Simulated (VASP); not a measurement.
These are PBE GGA, VASP's PBE PAW potentials (set 64) (plane waves; VASP) values and carry that method's errors.

A VASP calculation is set up with these files.

File KPOINTS:
```
kpoints
0
Gamma
 9 9 2
```

**INCAR**
```
! general
SYSTEM  = MoSe2
PREC    = Accurate
ENCUT   = 400
LREAL   = .FALSE.
LASPH   = .TRUE.

! electronic loop
EDIFF   = 1E-7
NELM    = 100
ALGO    = Normal
LMAXMIX = 4

! smearing
ISMEAR  = -5

! functional
GGA     = PE

! ions
ISIF    = 2

! output
LWAVE   = .FALSE.
LCHARG  = .TRUE.
LORBIT  = 11
NEDOS   = 601

! other
LEFG    = .TRUE.
```

**POSCAR**
```
MoSe2
1
    1.6600515994    -2.8752941462     0.0000000000
    1.6600515994     2.8752941462     0.0000000000
    0.0000000000     0.0000000000    14.0405942085
Mo Se
2 4
Direct
  0.3333330000   0.6666670000   0.2500000000
  0.6666670000   0.3333330000   0.7500000000
  0.3333330000   0.6666670000   0.8690253248
  0.6666670000   0.3333330000   0.3690253248
  0.6666670000   0.3333330000   0.1309746752
  0.3333330000   0.6666670000   0.6309746752
```

POTCAR, in this order: Mo_sv Se (PBE.64 set). Program: vasp_std.

Without a dispersion term in the relaxation, distances and binding between the weakly bound layers, chains or molecules are unreliable, and so is what depends on them.

Estimate the energy per atom (σ→0).

```json
{
 "energy per atom (σ→0)": "-6.661 eV/atom"
}
```

OSZICAR:
```
...
DAV:  10    -0.399683080598E+02    0.45490E-02   -0.33762E-02  1950   0.101E+00    0.137E-01
DAV:  11    -0.399686430518E+02   -0.33499E-03   -0.10011E-03  1827   0.179E-01    0.554E-02
DAV:  12    -0.399686780465E+02   -0.34995E-04   -0.37605E-04  1937   0.107E-01    0.156E-02
DAV:  13    -0.399687028318E+02   -0.24785E-04   -0.44537E-05  1817   0.332E-02    0.110E-02
DAV:  14    -0.399687057188E+02   -0.28870E-05   -0.11222E-05  2002   0.162E-02    0.221E-03
DAV:  15    -0.399687060434E+02   -0.32461E-06   -0.61217E-07  1625   0.345E-03    0.187E-03
DAV:  16    -0.399687061397E+02   -0.96275E-07   -0.24376E-07  1505   0.215E-03
   1 F= -.39968706E+02 E0= -.39968706E+02  d E =0.000000E+00
```

The compound is MoSe2 in the 2H layered structure. It was relaxed first, which changed the volume by +11 %.
